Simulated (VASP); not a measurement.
A convergence study with VASP on CaF2 (fluorite): one setting is varied, all else stays as given below, so the limit is that of these other settings. The cell's lengths are 1 % over those of the tabulated start and one atom is moved, so it is off equilibrium.

```yaml
crystal:
  lattice:
    - [0.00000, 2.75730, 2.75730]
    - [2.75730, 0.00000, 2.75730]
    - [2.75730, 2.75730, 0.00000]
  atoms:
    - { symbol: Ca, position: [0.00000, 0.00000, 0.00000] }
    - { symbol: F, position: [0.25000, 0.25000, 0.25000] }
    - { symbol: F, position: [0.73901, 0.76099, 0.76099] }
```

Calculation: PBE GGA, VASP's PBE PAW potentials (set 64) (plane waves; VASP). The tightest run used: 1000 eV cut-off, 8×8×8 Γ-centred mesh, Gaussian smearing of 0.050 eV, potentials Ca_sv F.

Gaps are read on the run's mesh, which can miss a band edge.

| setting | E (eV/atom) | pressure (GPa) | largest force (eV/Å) | gap on the mesh (eV) | plane waves |
|---|---|---|---|---|---|
| ENCUT = 250 | -5.9820 | -132.99 | 0.322 | 7.529 | 388 |
| ENCUT = 300 | -5.8816 | -60.94 | 0.206 | 7.153 | 531 |
| ENCUT = 350 | -5.8125 | -24.60 | 0.269 | 7.183 | 636 |
| ENCUT = 400 | -5.7927 | -8.18 | 0.269 | 7.127 | 778 |
| ENCUT = 450 | -5.7805 | -1.94 | 0.260 | 7.106 | 934 |

**Question.** These are the cheaper rows. Estimate the results at ENCUT = 1000, and how far the last row shown lies from them.

**Answer.** 
```json
[
 {"quantity": "E (eV/atom)", "tightest run": "-5.7813", "last row shown is off by": "0.0008"},
 {"quantity": "pressure (GPa)", "tightest run": "0.39", "last row shown is off by": "-2.33"},
 {"quantity": "largest force (eV/Å)", "tightest run": "0.260", "last row shown is off by": "0.001"},
 {"quantity": "gap on the mesh (eV)", "tightest run": "7.104", "last row shown is off by": "0.002"}
]
```

The compound is CaF2 in the fluorite structure. The cell was not relaxed at this level, atoms are displaced from their ideal sites.
